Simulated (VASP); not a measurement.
OSZICAR of a VASP run on EuS (rock salt):

### OSZICAR
```
       N       E                     dE             d eps       ncg     rms          rms(c)
DAV:   1     0.604383377120E+02    0.60438E+02   -0.52484E+03  1320   0.913E+02
DAV:   2    -0.529190249480E+01   -0.65730E+02   -0.61215E+02  1881   0.269E+02
DAV:   3    -0.108345208091E+02   -0.55426E+01   -0.54671E+01  2052   0.596E+01
DAV:   4    -0.109132615109E+02   -0.78741E-01   -0.78584E-01  1914   0.621E+00
DAV:   5    -0.109153452329E+02   -0.20837E-02   -0.20828E-02  2090   0.100E+00    0.123E+01
DAV:   6    -0.105986537884E+02    0.31669E+00   -0.97420E-01  1989   0.563E+00    0.877E+00
DAV:   7    -0.106119091492E+02   -0.13255E-01   -0.15729E-01  2093   0.260E+00    0.327E+00
DAV:   8    -0.106170257003E+02   -0.51166E-02   -0.19155E-02  1809   0.959E-01    0.147E-01
DAV:   9    -0.106174746668E+02   -0.44897E-03   -0.81965E-04  1718   0.256E-01    0.130E-01
DAV:  10    -0.106178192131E+02   -0.34455E-03   -0.54614E-04  1627   0.164E-01    0.702E-02
DAV:  11    -0.106178054183E+02    0.13795E-04   -0.10133E-04  2031   0.634E-02    0.208E-02
DAV:  12    -0.106178062102E+02   -0.79185E-06   -0.33218E-06  1823   0.157E-02
   1 F= -.10617806E+02 E0= -.10617806E+02  d E =-.458935E-14
```

Problem. Which electronic solver shows in the log?

Solution. It is blocked Davidson (ALGO = Normal, or the opening steps of other solvers). The INCAR had ALGO = Normal.

Problem. Can the final energy be trusted as converged?

Solution. The run converged. It stopped with EDIFF = 1E-6, NELM = 100 (PBE GGA, plane waves, VASP's PBE PAW potentials (set 64)). The 4f electrons are frozen in the core of the lanthanide potential, so 4f levels, which can set the real gap, and their magnetism are missing.

The compound is EuS in the rock salt structure. The cell was not relaxed at this level. The run is one of a series of settings (KPOINTS 11×11×11 Γ-centred mesh against the base run), some of them coarse on purpose.
